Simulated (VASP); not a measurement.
VASP runs on NaBr (rock salt) share one base input (PBE GGA, plane waves, VASP's PBE PAW potentials (set 64)) and change the settings named in each case.

### POSCAR
```
NaBr
1
    0.0000000000     2.9850000000     2.9850000000
    2.9850000000     0.0000000000     2.9850000000
    2.9850000000     2.9850000000     0.0000000000
Na Br
1 1
Direct
  0.0000000000   0.0000000000   0.0000000000
  0.5000000000   0.5000000000   0.5000000000
```

### INCAR
```
SYSTEM = NaBr
PREC = Accurate
ENCUT = 400
EDIFF = 1E-6
NELM = 100
ALGO = Normal
LREAL = .FALSE.
LASPH = .TRUE.
ISMEAR = 0
SIGMA = 0.05
GGA = PE
LMAXMIX = 4
LWAVE = .FALSE.
LCHARG = .FALSE.
ISIF = 2
```

**KPOINTS**
```
Automatic mesh
0
gamma
  7 7 7
0 0 0
```

POTCAR, in this order: Na_pv Br (PBE.64 set). Program: vasp_std.

| change | E(σ→0) (eV/atom) | plane waves |
|---|---|---|
| base run | -3.0581 | 979 |
| PREC = Low | ? | 979 |
| PREC = Normal | -3.0580 | 979 |
| PREC = Single | -3.0589 | 979 |
| ADDGRID = .TRUE. | -3.0580 | 979 |
| LASPH = .FALSE. | -3.0581 | 979 |
| LREAL = Auto | -3.0580 | 979 |

Question: Complete the blanks.

Answer: 
- PREC = Low, E(σ→0) (eV/atom): -3.0611

Left out are runs that ran out of time, are held back, or changed the cell or the kind of run, fixed moments of cells without a moment, rows past the twelfth, gaps on odd meshes, pressures of charged cells and columns that move by less than the noise.

The compound is NaBr in the rock salt structure. The cell was not relaxed at this level.
